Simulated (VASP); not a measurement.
Level of theory: PBEsol GGA, VASP's PBE PAW potentials (set 64) (plane waves; VASP). For the alloy's cell: Run with 520 eV cut-off, 13×13×4 Γ-centred mesh, tetrahedra with Blöchl corrections, potentials Zr_sv C Hf_pv.

```csv
end member,E (eV/atom),V (Å³/atom),gap (eV)
HfC (rock salt),-11.0978,12.21,0.00
ZrC (rock salt),-10.2863,12.75,0.00
```

An ordered cell with a fraction 0.25 of the second end member relaxes to

Space group R-3m, hexagonal axes (No. 166); a = b = 3.266 Å, c = 32.031 Å, α = β = 90.00°, γ = 120.00°

```json
[
 {"atom": "Zr", "site": "3a", "symmetry": "-3m", "x": "0.0000", "y": "0.0000", "z": "0.0000"},
 {"atom": "C", "site": "6c", "symmetry": "3m", "x": "0.0000", "y": "0.0000", "z": "0.3759"},
 {"atom": "C", "site": "6c", "symmetry": "3m", "x": "0.0000", "y": "0.0000", "z": "0.1252"},
 {"atom": "Hf", "site": "6c", "symmetry": "3m", "x": "0.0000", "y": "0.0000", "z": "0.2496"},
 {"atom": "Hf", "site": "3b", "symmetry": "-3m", "x": "0.0000", "y": "0.0000", "z": "0.5000"}
]
```
(The calculation used a cell of 8 atoms; values per cell refer to that cell.)

Unless said otherwise, spin-orbit coupling is left out, though it shifts the bands of the heavy elements here.

### Question
Estimate the mixing energy, the deviation from a linear volume and the gap.

### Answer
Its energy is -10.8932 eV/atom, so the mixing energy is 2 meV/atom. The volume of 12.33 Å³/atom lies -0.1 % from the linear mean. The cell is without a gap at this level.
